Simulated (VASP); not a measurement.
Method: PBE GGA, VASP's PBE PAW potentials (set 64) (plane waves; VASP).

Input for VASP

**KPOINTS**
```
kpoints
0
gamma
12 12 12
```

File POSCAR:
```
WSi2
1
   -1.5995660000     1.6183030000     3.9922270000
    1.5995660000    -1.6183030000     3.9922270000
    1.5995660000     1.6183030000    -3.9922270000
Si W
2 1
Direct
  0.6650000000   0.6650000000   0.0000000000
  0.3350000000   0.3350000000   0.0000000000
 -0.0000000000   0.0304320000   0.0304320000
```

**INCAR**
```
SYSTEM = WSi2
PREC = Accurate
ENCUT = 520
EDIFF = 1E-6
NELM = 100
ALGO = Normal
LREAL = .FALSE.
LASPH = .TRUE.
ISMEAR = 1
SIGMA = 0.1
GGA = PE
LMAXMIX = 6
LWAVE = .FALSE.
LCHARG = .FALSE.
ISIF = 2
```

POTCAR, in this order: Si W_sv (PBE.64 set). Program: vasp_std.

Task: What will the output report for the number of irreducible k-points (NKPTS), number of bands (NBANDS), largest plane-wave count, number of space-group operations, FFT grid (NGX, NGY, NGZ)?

Result: 
The number of irreducible k-points (NKPTS) is 280. The number of bands (NBANDS) is 15. The largest plane-wave count comes out as 1135 and the number of space-group operations comes out as 4. The FFT grid (NGX, NGY, NGZ) is 36 × 36 × 36.

The compound is WSi2 in a distorted MoSi2 type structure: the W atom is moved off its ideal site and the cell is slightly orthorhombic, which lowers the space group from I4/mmm to Imm2. The cell was not relaxed at this level. The run is one of a series of settings (ENCUT = 520 against the base run), some of them coarse on purpose.
